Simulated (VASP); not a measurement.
Given:

```yaml
crystal:
  lattice:
    - [0.00000, 2.82865, 2.82865]
    - [2.82865, 0.00000, 2.82865]
    - [2.82865, 2.82865, 0.00000]
  atoms:
    - { symbol: Zn, position: [0.00000, 0.00000, 0.00000] }
    - { symbol: Se, position: [0.25000, 0.25000, 0.25000] }
```

Method: r2SCAN meta-GGA, VASP's PBE PAW potentials (set 64) (plane waves; VASP). Settings: 480 eV cut-off, 10×10×10 Γ-centred mesh, Gaussian smearing of 0.050 eV, potentials Zn Se.

Each row applies one change to this cell, which was relaxed at other settings and keeps the small stress of the first row; at a fixed cut-off the stress holds a Pulay part, so it need not integrate to ΔE exactly. Stress is in GPa, positive when the cell is compressed; gaps are those on the k-mesh, and 0.00 means metallic.

```csv
change,ΔE (meV/atom),σxx,σyy,σzz,"largest shear component, with its sign (GPa)",gap (eV)
none,0.0,0.34,0.34,0.34,0.00,1.89
uniaxial strain of +0.5 % along z,-0.1,0.08,0.08,-0.12,0.00,1.86
uniaxial strain of -0.5 % along z,0.4,0.62,0.62,0.82,0.00,1.90
uniaxial strain of +1.0 % along z,0.2,-0.18,-0.18,-0.57,0.00,1.83
uniaxial strain of -1.0 % along z,1.3,0.94,0.94,1.24,0.00,1.91
uniaxial strain of +1.5 % along z,0.8,-0.43,-0.43,-1.01,0.00,1.81
uniaxial strain of -1.5 % along z,?,?,?,?,?,?
uniaxial strain of +2.0 % along z,1.6,-0.67,-0.67,-1.44,0.00,1.78
uniaxial strain of -2.0 % along z,3.7,1.54,1.54,2.22,0.00,1.93
uniaxial strain of +2.5 % along z,2.8,-0.90,-0.90,-1.86,0.00,1.75
uniaxial strain of -2.5 % along z,?,?,?,?,?,?
uniaxial strain of +3.0 % along z,4.3,-1.13,-1.13,-2.28,0.00,1.72
uniaxial strain of -3.0 % along z,7.5,2.19,2.19,3.22,0.00,1.95
```

Q: Fill in the missing entries.

A: 
- uniaxial strain of -2.5 % along z, ΔE (meV/atom): 5.4
- uniaxial strain of -2.5 % along z, σxx: 1.86
- uniaxial strain of -2.5 % along z, σyy: 1.86
- uniaxial strain of -2.5 % along z, σzz: 2.72
- uniaxial strain of -2.5 % along z, largest shear component, with its sign (GPa): 0.00
- uniaxial strain of -2.5 % along z, gap (eV): 1.94
- uniaxial strain of -1.5 % along z, ΔE (meV/atom): 2.3
- uniaxial strain of -1.5 % along z, σxx: 1.24
- uniaxial strain of -1.5 % along z, σyy: 1.24
- uniaxial strain of -1.5 % along z, σzz: 1.72
- uniaxial strain of -1.5 % along z, largest shear component, with its sign (GPa): 0.00
- uniaxial strain of -1.5 % along z, gap (eV): 1.92

Failed runs are left out, and for metals the shear rows, which the mesh's noise covers.

The compound is ZnSe in the zinc blende structure.
